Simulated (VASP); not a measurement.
The cell holds one MgI2 (1T layered) monolayer, with vacuum along c. Ionisation potential and electron affinity count from the cell's own band edges, surface states included.

Consider the following.

```
CELL_PARAMETERS angstrom
      4.17998     0.00000     0.00000
     -2.08999     3.61997     0.00000
      0.00000     0.00000    20.15732
ATOMIC_POSITIONS crystal
  I  0.66667 0.33333 0.41749
  I  0.33333 0.66667 0.58251
  Mg 0.00000 0.00000 0.50000
```

Method: r2SCAN meta-GGA, VASP's PBE PAW potentials (set 64) (plane waves; VASP). Settings: 400 eV cut-off, 12×12×1 Γ-centred mesh, Gaussian smearing of 0.050 eV, potentials I Mg.

Unless said otherwise, spin-orbit coupling is left out, though it shifts the bands of the heavy elements here.

Predict its energy to cut it from the bulk, per area, ionisation potential, electron affinity, band gap (on the k-mesh).

```
Quantity                                       Value
----------------------------------------  ----------
energy to cut it from the bulk, per area  2.5 meV/Å²
ionisation potential                         6.77 eV
electron affinity                            2.50 eV
band gap (on the k-mesh)                     4.27 eV
```

The cell is a sheet with vacuum, built from MgI2 (1T layered). No dispersion correction was added, and r2SCAN alone misses much of the van der Waals attraction between layers, so the energy to cut the sheet from the bulk is rough and likely too low.
